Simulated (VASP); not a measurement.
A VASP calculation is set up with these files.

File POSCAR:
```
K2S
1
    0.0000000000     7.0013385000     7.0013385000
    7.0013385000     0.0000000000     7.0013385000
    7.0013385000     7.0013385000     0.0000000000
K S
2 1
Direct
  0.2500000000   0.2500000000   0.2500000000
  0.7500000000   0.7500000000   0.7500000000
  0.0000000000   0.0000000000   0.0000000000
```

**INCAR**
```
SYSTEM = K2S
PREC = Accurate
ENCUT = 400
EDIFF = 1E-6
NELM = 100
ALGO = Normal
LREAL = .FALSE.
LASPH = .TRUE.
ISMEAR = 0
SIGMA = 0.05
GGA = PE
LWAVE = .FALSE.
LCHARG = .FALSE.
ISIF = 2
```

File KPOINTS:
```
Automatic mesh
0
Gamma
2 2 2
0 0 0
```

POTCAR, in this order: K_sv S (PBE.64 set). Program: vasp_std.

Output

**standard output**
```
 POSCAR found type information on POSCAR K S
 POSCAR found :  2 types and       3 ions
 Reading from existing POTCAR
 Reading from existing POTCAR
 LDA part: xc-table for (Slater+PW92), standard interpolation
 POSCAR, INCAR and KPOINTS ok, starting setup
 WAVECAR not read
 entering main loop
       N       E                     dE             d eps       ncg     rms          rms(c)
DAV:   1     0.995036390779E+02    0.99504E+02   -0.79240E+03   136   0.816E+02
DAV:   2     0.155831084305E+02   -0.83921E+02   -0.83811E+02    96   0.185E+02
DAV:   3    -0.810729028846E+01   -0.23690E+02   -0.23128E+02   168   0.539E+01
DAV:   4    -0.943092493947E+01   -0.13236E+01   -0.13236E+01   104   0.120E+01
DAV:   5    -0.945491935968E+01   -0.23994E-01   -0.23994E-01   168   0.186E+00    0.574E+00
DAV:   6    -0.463804172527E+01    0.48169E+01   -0.84216E+00    96   0.622E+00    0.410E+00
DAV:   7    -0.426683174932E+01    0.37121E+00   -0.15029E+01   128   0.323E+00    0.686E+00
DAV:   8    -0.617725114859E+01   -0.19104E+01   -0.54134E+01    96   0.605E+00    0.423E+00
DAV:   9    -0.512239017096E+01    0.10549E+01   -0.81737E-01    96   0.268E+00    0.364E+00
DAV:  10    -0.577034517141E+01   -0.64796E+00   -0.23032E-01   112   0.985E-01    0.404E+00
DAV:  11    -0.773645794695E+01   -0.19661E+01   -0.74074E-01    96   0.179E+00    0.477E+00
DAV:  12    -0.606524095285E+01    0.16712E+01   -0.50777E-01    96   0.153E+00    0.405E+00
DAV:  13    -0.608690387023E+01   -0.21663E-01   -0.44856E+01   128   0.535E+00    0.920E+00
DAV:  14    -0.354559142283E+01    0.25413E+01   -0.12791E+01   120   0.271E+00    0.839E-01
DAV:  15    -0.359038959871E+01   -0.44798E-01   -0.52999E-01   128   0.113E+00    0.136E+00
DAV:  16    -0.356156145760E+01    0.28828E-01   -0.38985E-01   104   0.456E-01    0.701E-01
DAV:  17    -0.386880474851E+01   -0.30724E+00   -0.19532E+00   112   0.118E+00    0.234E+00
DAV:  18    -0.362178764663E+01    0.24702E+00   -0.34261E-01   104   0.688E-01    0.142E+00
DAV:  19    -0.370593591044E+01   -0.84148E-01   -0.69257E-02    96   0.296E-01    0.184E+00
DAV:  20    -0.358968637977E+01    0.11625E+00   -0.16538E-01   128   0.371E-01    0.867E-01
DAV:  21    -0.356515938257E+01    0.24527E-01   -0.16816E-01   120   0.276E-01    0.189E-01
DAV:  22    -0.356398874599E+01    0.11706E-02   -0.90972E-03   160   0.126E-01    0.105E-01
DAV:  23    -0.356557168870E+01   -0.15829E-02   -0.73419E-03    80   0.859E-02    0.178E-01
DAV:  24    -0.356500956805E+01    0.56212E-03   -0.11480E-03    96   0.479E-02    0.139E-01
DAV:  25    -0.356750379154E+01   -0.24942E-02   -0.65223E-03    88   0.674E-02    0.253E-01
DAV:  26    -0.356566591749E+01    0.18379E-02   -0.70604E-02   120   0.201E-01    0.212E-01
DAV:  27    -0.356721557601E+01   -0.15497E-02   -0.32166E-03   128   0.909E-02    0.281E-01
DAV:  28    -0.357243313336E+01   -0.52176E-02   -0.12242E-02   120   0.877E-02    0.455E-01
DAV:  29    -0.357421608915E+01   -0.17830E-02   -0.10386E-03   144   0.527E-02    0.498E-01
DAV:  30    -0.356919476312E+01    0.50213E-02   -0.86766E-03    96   0.781E-02    0.341E-01
DAV:  31    -0.356793701601E+01    0.12577E-02   -0.12827E-03   112   0.468E-02    0.284E-01
DAV:  32    -0.356788208584E+01    0.54930E-04   -0.66972E-05    88   0.205E-02    0.280E-01
DAV:  33    -0.356511633808E+01    0.27657E-02   -0.11265E-02   128   0.754E-02    0.109E-01
DAV:  34    -0.356469238997E+01    0.42395E-03   -0.21976E-03   104   0.439E-02    0.367E-02
DAV:  35    -0.356470578981E+01   -0.13400E-04   -0.28722E-05    80   0.147E-02    0.373E-02
DAV:  36    -0.356465914929E+01    0.46641E-04   -0.17431E-04    96   0.104E-02    0.171E-02
DAV:  37    -0.356465109987E+01    0.80494E-05   -0.37697E-05   112   0.598E-03    0.641E-03
DAV:  38    -0.356464958302E+01    0.15169E-05   -0.21904E-05   112   0.397E-03    0.147E-03
DAV:  39    -0.356465021274E+01   -0.62972E-06   -0.24078E-06    72   0.235E-03
   1 F= -.35646502E+01 E0= -.35559785E+01  d E =-.173434E-01
```

File OUTCAR:
```
------------------------ aborting loop because EDIFF is reached ----------------------------------------
  FORCE on cell =-STRESS in cart. coord.  units (eV):
  Direction    XX          YY          ZZ          XY          YZ          ZX
  --------------------------------------------------------------------------------------
  Total       -2.5679938     -2.5679938     -2.5679938     -0.0000000     -0.0000000      0.0000000
  in kB       -5.9942013     -5.9942013     -5.9942013     -0.0000000     -0.0000000      0.0000000
  external PRESSURE =      -5.9942013 kB  Pullay stress =       0.0000000 kB
  volume of cell :      686.39
      direct lattice vectors                 reciprocal lattice vectors
     0.000000000  7.001338500  7.001338500    -0.071414916  0.071414916  0.071414916
     7.001338500  0.000000000  7.001338500     0.071414916 -0.071414916  0.071414916
     7.001338500  7.001338500  0.000000000     0.071414916  0.071414916 -0.071414916
  FREE ENERGIE OF THE ION-ELECTRON SYSTEM (eV)
  ---------------------------------------------------
  free  energy   TOTEN  =        -3.5646502127 eV

  energy  without entropy=       -3.5473068623  energy(sigma->0) =       -3.55597854
```
(Selected blocks of OUTCAR.)

### Question
Read input and log: which fault does this run have?
A) selective dynamics freezes every atom
B) the lattice was typed in bohr, and VASP reads ångström
C) molecular dynamics (IBRION = 0) was asked for without POTIM
D) a hybrid functional was run with ALGO = VeryFast

### Answer
B, the lattice was typed in bohr, and VASP reads ångström. The run ends without an error. Against the sound run, the energy per atom (σ→0) goes up by 1.954 eV/atom; the pressure decreases by 1.06 GPa; the band gap falls by 2.37 eV; the volume grows by 570 %.

To mend it, correct POSCAR, correct KPOINTS.
### POSCAR
```
K2S
1
    0.0000000000     3.7050000000     3.7050000000
    3.7050000000     0.0000000000     3.7050000000
    3.7050000000     3.7050000000     0.0000000000
K S
2 1
Direct
  0.2500000000   0.2500000000   0.2500000000
  0.7500000000   0.7500000000   0.7500000000
  0.0000000000   0.0000000000   0.0000000000
```
KPOINTS:
```
Automatic mesh
0
Gamma
4 4 4
0 0 0
```
The mended run (PBE GGA, plane waves, VASP's PBE PAW potentials (set 64)) converges, and its OSZICAR ends with
```
   1 F= -.94169245E+01 E0= -.94169245E+01  d E =-.268644E-18
```

The compound is K2S in the antifluorite structure. The cell was not relaxed at this level.
